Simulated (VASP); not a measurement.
Level of theory: PBE GGA, VASP's PBE PAW potentials (set 64) (plane waves; VASP).

VASP ran on this input.

### KPOINTS
```
kpoints
0
gamma
  4 4 1
```

### INCAR
```
! general
SYSTEM  = Y
PREC    = Accurate
ENCUT   = 300
LREAL   = .False.
LASPH   = .True.

! electronic loop
EDIFF   = 1E-6
NELM    = 100
ALGO    = Normal
LMAXMIX = 4

! smearing
ISMEAR  = 0
SIGMA   = 0.2

! functional
GGA     = PE

! ions
ISIF    = 2

! output
LWAVE   = .False.
LCHARG  = .False.
```

### POSCAR
```
Y
1.0
  3.6375170000   0.0000000000   0.0000000000
 -1.8187590000   3.1501820000   0.0000000000
  0.0000000000   0.0000000000  24.7385000000
Y
4
Direct
  0.0000000000   0.0000000000   0.6766170000
  0.0000000000   0.0000000000   0.4411260000
  0.3333330000   0.6666670000   0.3233830000
  0.6666670000   0.3333330000   0.5588740000
```

POTCAR, in this order: Y_sv (PBE.64 set). Program: vasp_std.

The cell holds a wide vacuum, so values per volume refer to the whole cell. Gaps are read on the run's mesh, which can miss a band edge. A 4×4×1 mesh is coarse for a sheet of this cell size, so the energy and forces belong to this mesh and aren't converged values.

**Question.** Predict the energy per atom (σ→0), largest force, band gap (on the k-mesh).

**Answer.** 
The energy per atom (σ→0) is -6.018 eV/atom and the band gap (on the k-mesh) is none (metal, semimetal or under 0.01 eV). The largest force comes out as 0.288 eV/Å.

### OSZICAR
```
...
DAV:  28    -0.241922345119E+02   -0.20806E-04   -0.51746E-05   208   0.106E-02    0.201E-02
DAV:  29    -0.241922515616E+02   -0.17050E-04   -0.47459E-06   176   0.630E-03    0.265E-02
DAV:  30    -0.241922576860E+02   -0.61244E-05   -0.17254E-06   138   0.306E-03    0.175E-02
DAV:  31    -0.241922659003E+02   -0.82143E-05   -0.27951E-06   142   0.311E-03    0.676E-03
DAV:  32    -0.241922714870E+02   -0.55867E-05   -0.30797E-06   176   0.258E-03    0.909E-03
DAV:  33    -0.241922731113E+02   -0.16243E-05   -0.49072E-07   130   0.211E-03    0.378E-03
DAV:  34    -0.241922737373E+02   -0.62603E-06   -0.96739E-08   122   0.158E-03
   1 F= -.24192274E+02 E0= -.24073576E+02  d E =-.237396E+00
```

The cell is a sheet with vacuum, built from a generated structure.
